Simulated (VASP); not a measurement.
Here is a VASP 6.6.1 calculation.

INCAR

```
PREC     = Accurate       # precision mode
ENCUT    = 520            # plane-wave cutoff, eV
EDIFF    = 1E-6           # SCF threshold, eV
ISMEAR   = 1              # smearing method
SIGMA    = 0.0258         # smearing width, eV
LREAL    = F              # projectors in reciprocal space
LASPH    = T              # aspherical terms in the spheres
NELM     = 60             # most SCF steps
ALGO     = Normal         # electronic algorithm
ISIF     = 2              # what is computed and relaxed
LWAVE    = F              # write WAVECAR
LCHARG   = T              # write CHGCAR
GGA      = PE             # functional
LELF     = T              # ELF
LVHAR    = T            
NBANDS   = 33             # bands
```

File KPOINTS:

```
Automatic mesh
0
Gamma
  5 5 3
```

The input POSCAR:

```
YBrO
1.0
    4.0048340000      0.0000000000      0.0000000000
    0.0000000000      4.0048340000      0.0000000000
    0.0000000000      0.0000000000      6.7691230000
Y O Br
2 2 2
Direct
    0.0000000000      0.5000000000      0.1800000000
    0.5000000000      0.0000000000      0.8200000000
    0.0000000000      0.0000000000      0.0000000000
    0.5000000000      0.5000000000      0.0000000000
    0.0000000000      0.5000000000      0.6400000000
    0.5000000000      0.0000000000      0.3600000000
```

Potentials or basis: VASP PAW PBE potentials, release 64 (Y_sv, O, Br).

The run is started by

```sh
$ cat potpaw_PBE.64/Y_sv/POTCAR potpaw_PBE.64/O/POTCAR potpaw_PBE.64/Br/POTCAR > POTCAR
$ mpirun -np 1 vasp_std > vasp.out
```

**Question.** Predict the band gap on the k mesh.

**Answer.** 3.50 eV, direct.

**Question.** What does it give for the largest force?

**Answer.** 2.558 eV/Å.

Stress tensor (GPa, compression positive):
```
-1.74  0.00  0.00
 0.00 -1.74  0.00
 0.00  0.00  0.24
```

Caveat: an odd mesh through Γ misses points on the zone boundary, where band edges often lie; forces of over 1 eV/Å show positions far from the minimum, so gaps and moduli don't describe the material at rest. PBE gaps usually lie below the measured ones, often by a third to a half.

Run time: the PBE single point behind this (6 atoms in its input) took 30 s (wall time) on one MPI rank of Intel Xeon 6975P-C (Granite Rapids). The host was shared, so the time is rough.
